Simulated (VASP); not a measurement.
# Mg₃₁CrO₃₂: excited state by fixed occupations

Mg₃₁CrO₃₂, defect, 64 atoms in the cell. PBE, excited states by fixed occupations; PAW potentials Mg, O, Cr_pv (PBE set).

Electron moved: highest filled to lowest empty level of the spin whose levels lie closer, shared evenly among levels of one energy; Spin moment (muB): 3.

## Input

INCAR.step1:
```
  PREC = Normal
  ENCUT = 400
  EDIFF = 1E-6
  NELM = 200
  ALGO = Normal
  ISMEAR = 0
  SIGMA = 0.01
  LREAL = Auto
  LASPH = T
  LMAXMIX = 4
  LORBIT = 11
  LWAVE = T
  LCHARG = F
  GGA = PE
  ISYM = 0
  ISPIN = 2
  MAGMOM = 0.0469 0.0469 0.0469 0.0469 0.0469 0.0469 0.0469 0.0469 0.0469 0.0469 0.0469 0.0469 0.0469 0.0469 0.0469 0.0469 0.0469 0.0469 0.0469 0.0469 0.0469 0.0469 0.0469 0.0469 0.0469 0.0469 0.0469 0.0469 0.0469 0.0469 0.0469 0.0469 0.0469 0.0469 0.0469 0.0469 0.0469 0.0469 0.0469 0.0469 0.0469 0.0469 0.0469 0.0469 0.0469 0.0469 0.0469 0.0469 0.0469 0.0469 0.0469 0.0469 0.0469 0.0469 0.0469 0.0469 0.0469 0.0469 0.0469 0.0469 0.0469 0.0469 0.0469 0.0469
  NBANDS = 157
  NELECT = 265.0
  IBRION = 2
  NSW = 80
  EDIFFG = -0.01
  NUPDOWN = 3
```

INCAR.step2, as INCAR.step1 but for:
```
- EDIFF = 1E-6
- NELM = 200
- ALGO = Normal
- ISMEAR = 0
- NBANDS = 157
- IBRION = 2
- NSW = 80
- EDIFFG = -0.01
- NUPDOWN = 3
+ EDIFF = 1E-5
+ NELM = 250
+ ALGO = Damped
+ ISMEAR = -2
+ NBANDS = 160
+ ISTART = 1
+ TIME = 0.4
+ LDIAG = F
+ FERWE = 133*1 1*0 2*0.5 24*0
+ FERDO = 131*1 29*0
```

INCAR.step3, as INCAR.step2 but for:
```
+ IBRION = 2
+ NSW = 40
+ EDIFFG = -0.03
+ POTIM = 0.2
```

INCAR.step4, as INCAR.step3 but for:
```
- EDIFF = 1E-5
- NELM = 250
- ALGO = Damped
- ISMEAR = -2
- LWAVE = T
- NBANDS = 160
- ISTART = 1
- TIME = 0.4
- LDIAG = F
- IBRION = 2
- NSW = 40
- EDIFFG = -0.03
- POTIM = 0.2
- FERWE = 133*1 1*0 2*0.5 24*0
- FERDO = 131*1 29*0
+ EDIFF = 1E-6
+ NELM = 200
+ ALGO = Normal
+ ISMEAR = 0
+ LWAVE = F
+ NBANDS = 157
+ NUPDOWN = 3
```

KPOINTS:
```
k-points
0
Gamma
  1 1 1
```

POSCAR.step1:
```
Mg31CrO32
1.0
    8.5000000000      0.0000000000      0.0000000000
    0.0000000000      8.5000000000      0.0000000000
    0.0000000000      0.0000000000      8.5000000000
Mg O Cr
31 32 1
Direct
    0.0007487100      0.2486677300      0.2502030600
    0.2483653800     -0.0009460600      0.2484176800
    0.2483808300      0.2491356800     -0.0012107300
    0.0005705500      0.0008882300      0.4996648400
   -0.0013749500      0.2508971600      0.7475561000
    0.2476656600      0.0008065200      0.7507223300
    0.2510984600      0.2496923600      0.4984571300
   -0.0006544500      0.5006170700     -0.0009583100
   -0.0008822500      0.7482996200      0.2485724000
    0.2509434400      0.5004842600      0.2485750700
    0.2486710800      0.7492831800      0.0005948700
   -0.0014331700      0.4997481500      0.4974131700
   -0.0015379600      0.7504445100      0.7510082800
    0.2485812100      0.4990335600      0.7508901900
    0.2494865200      0.7493079300      0.5005607900
    0.5001792700      0.0012614300      0.0008861400
    0.4992676700      0.2498076900      0.2498773900
    0.7483463000     -0.0012015000      0.2510966500
    0.7480738100      0.2511238900      0.0002861300
    0.4997850800      0.0005850300      0.5005119600
    0.5013773500      0.2494768400      0.7496800100
    0.7496595000      0.0021728100      0.7510667800
    0.7488591600      0.2495568400      0.4991175600
    0.4999670700      0.5002038500      0.0026586200
    0.4977967500      0.7511659800      0.2504674500
    0.7491235800      0.4997760000      0.2493677900
    0.7500123500      0.7511418000     -0.0018382700
    0.5015039000      0.4995133600      0.5017278400
    0.5004411300      0.7514106600      0.7506234700
    0.7512367600      0.5000228800      0.7489756300
    0.7507502900      0.7507960900      0.5024338600
    0.2475940300     -0.0002745500      0.0012109800
    0.2484805900      0.2496907700      0.2524570800
    0.0016306700     -0.0010771800      0.2516426600
    0.0013573600      0.2508779500      0.0004110600
    0.2502430000     -0.0010631000      0.4993537700
    0.2508270400      0.2501294100      0.7521438800
   -0.0004293200     -0.0028651900      0.7495707100
    0.0002919400      0.2504159800      0.5000452800
    0.2489964300      0.5017275000     -0.0008162600
    0.2508043700      0.7496285000      0.2485565000
    0.0016329100      0.4970116400      0.2489652400
    0.0004783200      0.7495491100      0.0008534700
    0.2498524900      0.4994370000      0.5025157900
    0.2497124200      0.7497858000      0.7486972300
   -0.0009078700      0.5007375100      0.7506371700
   -0.0000239900      0.7491499600      0.5007826200
    0.7479699900     -0.0004263500     -0.0003207900
    0.7489810000      0.2501572900      0.2491921200
    0.4990331600      0.0021005200      0.2508525000
    0.5013926900      0.2500421800      0.0011176600
    0.7509023100      0.0014117000      0.5027716500
    0.7497187400      0.2502910400      0.7499262600
    0.4958509000     -0.0016552800      0.7500108800
    0.5007348300      0.2493124900      0.5013266800
    0.7515019200      0.4995057400      0.0016680400
    0.7520540900      0.7505399900      0.2488395100
    0.5017224700      0.4998027300      0.2495517200
    0.5001334900      0.7493644700      0.0012593300
    0.7509126200      0.5014328400      0.5006827700
    0.7490651000      0.7498122000      0.7510298600
    0.4995212500      0.5034352600      0.7497149400
    0.4993101300      0.7513516500      0.5008796900
   -0.0000328500     -0.0002708800      0.0005017700
```

Commands (each step's output is kept before the next begins):
```
cat potpaw_PBE.64/Mg/POTCAR potpaw_PBE.64/O/POTCAR potpaw_PBE.64/Cr_pv/POTCAR > POTCAR
cp INCAR.step1 INCAR
cp POSCAR.step1 POSCAR
mpirun -np 4 vasp_gam > vasp.out
cp CONTCAR POSCAR
cp INCAR.step2 INCAR
mpirun -np 4 vasp_gam > vasp.out
cp INCAR.step3 INCAR
mpirun -np 4 vasp_gam > vasp.out
cp CONTCAR POSCAR
rm WAVECAR CHG
cp INCAR.step4 INCAR
mpirun -np 4 vasp_gam > vasp.out
```

## Result

- Vertical excitation (eV): 2.30
- Zero-phonon line (eV): 2.20
- Vertical emission (eV): 2.10

Limits: The levels moved can belong to the host crystal rather than to the defect; other total spins weren't compared; the defect repeats every 8.5 Å, so neighbours still act on it; the cell is charged against a uniform background.

VASP 6.6.1 took 964 s on 4 cores (Intel Xeon 6975P-C (Granite Rapids)), a shared host.
